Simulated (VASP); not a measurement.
Data:

```yaml
crystal:
  lattice:
    - [0.00000, 2.66032, 2.67517]
    - [2.67865, 0.00000, 2.67517]
    - [2.67865, 2.66032, 0.00000]
  atoms:
    - { symbol: Cd, position: [0.00000, 0.00000, 0.00000] }
    - { symbol: F, position: [0.25000, 0.25000, 0.25000] }
    - { symbol: F, position: [0.74567, 0.75433, 0.75433] }
```

Calculation: PBE GGA, VASP's PBE PAW potentials (set 64) (plane waves; VASP). Run with 520 eV cut-off, 7×7×7 Γ-centred mesh, Gaussian smearing of 0.050 eV, potentials Cd F.

Task: Give the force on each atom (eV/Å).

Result: 
```
atom      Fx     Fy     Fz
----  ------  -----  -----
Cd1    0.079  0.000  0.000
F2     0.049  0.000  0.000
F3    -0.128  0.000  0.000
```

Task: Give the stress tensor in GPa (positive for a compressed cell).

Result: 
```
9.25  0.00  0.00
0.00  9.99  0.34
0.00  0.34  9.38
```
The pressure is its mean diagonal, 9.54 GPa.

The compound is CdF2 in the fluorite structure. The cell was not relaxed at this level, atoms are displaced from their ideal sites.
